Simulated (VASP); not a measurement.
Method: PBE GGA, VASP's PBE PAW potentials (set 64) (plane waves; VASP).

VASP input:

**KPOINTS**
```
K-points
0
gamma
7 7 7
```

**INCAR**
```
ALGO = Normal
EDIFF = 1E-6
ENCUT = 400
GGA = PE
ISIF = 2
ISMEAR = -4
LASPH = T
LCHARG = F
LMAXMIX = 6
LREAL = F
LWAVE = F
NELM = 100
PREC = Accurate
SYSTEM = HgSe
```

File POSCAR:
```
HgSe
1
    0.0000000000     3.1008000000     3.1008000000
    3.1008000000     0.0000000000     3.1008000000
    3.1008000000     3.1008000000     0.0000000000
Hg Se
1 1
Direct
  0.0000000000   0.0000000000   0.0000000000
  0.2500000000   0.2500000000   0.2500000000
```

POTCAR, in this order: Hg Se (PBE.64 set). Program: vasp_std.

Output

### OSZICAR
```
       N       E                     dE             d eps       ncg     rms          rms(c)
DAV:   1     0.100548638332E+03    0.10055E+03   -0.73408E+03   520   0.985E+02
DAV:   2    -0.303081958291E+00   -0.10085E+03   -0.96428E+02   590   0.260E+02
DAV:   3    -0.436372525108E+01   -0.40606E+01   -0.40430E+01   630   0.539E+01
DAV:   4    -0.438237743479E+01   -0.18652E-01   -0.18651E-01   575   0.382E+00
DAV:   5    -0.438248502082E+01   -0.10759E-03   -0.10759E-03   605   0.270E-01    0.732E+00
DAV:   6    -0.408649660220E+01    0.29599E+00   -0.62340E-01   757   0.119E+01    0.574E+00
DAV:   7    -0.407735194726E+01    0.91447E-02   -0.12551E-01   560   0.290E+00    0.261E+00
DAV:   8    -0.407665456317E+01    0.69738E-03   -0.15107E-02   550   0.175E+00    0.208E-01
DAV:   9    -0.407649711017E+01    0.15745E-03   -0.21095E-03   610   0.716E-01    0.780E-02
DAV:  10    -0.407649878763E+01   -0.16775E-05   -0.19797E-04   545   0.205E-01    0.325E-02
DAV:  11    -0.407651577621E+01   -0.16989E-04   -0.53466E-05   555   0.838E-02    0.132E-02
DAV:  12    -0.407651343531E+01    0.23409E-05   -0.12650E-05   565   0.544E-02    0.508E-03
DAV:  13    -0.407651373446E+01   -0.29915E-06   -0.17131E-06   471   0.873E-03
   1 F= -.40765137E+01 E0= -.40765137E+01  d E =0.000000E+00
```

OUTCAR:
```
------------------------ aborting loop because EDIFF is reached ----------------------------------------
  FORCE on cell =-STRESS in cart. coord.  units (eV):
  Direction    XX          YY          ZZ          XY          YZ          ZX
  --------------------------------------------------------------------------------------
  Total        0.5617081      0.5617081      0.5617081      0.0000000      0.0000000      0.0000000
  in kB       15.0928064     15.0928064     15.0928064      0.0000000      0.0000000      0.0000000
  external PRESSURE =      15.0928064 kB  Pullay stress =       0.0000000 kB
  volume of cell :       59.63
      direct lattice vectors                 reciprocal lattice vectors
     0.000000000  3.100800000  3.100800000    -0.161248710  0.161248710  0.161248710
     3.100800000  0.000000000  3.100800000     0.161248710 -0.161248710  0.161248710
     3.100800000  3.100800000  0.000000000     0.161248710  0.161248710 -0.161248710
  FREE ENERGIE OF THE ION-ELECTRON SYSTEM (eV)
  ---------------------------------------------------
  free  energy   TOTEN  =        -4.0765137345 eV

  energy  without entropy=       -4.0765137345  energy(sigma->0) =       -4.07651373
```
(Selected blocks of OUTCAR.)

The compound is HgSe in the zinc blende structure. The cell was not relaxed at this level. The run is one of a series of settings (ISMEAR = -4, SIGMA removed against the base run), some of them coarse on purpose.
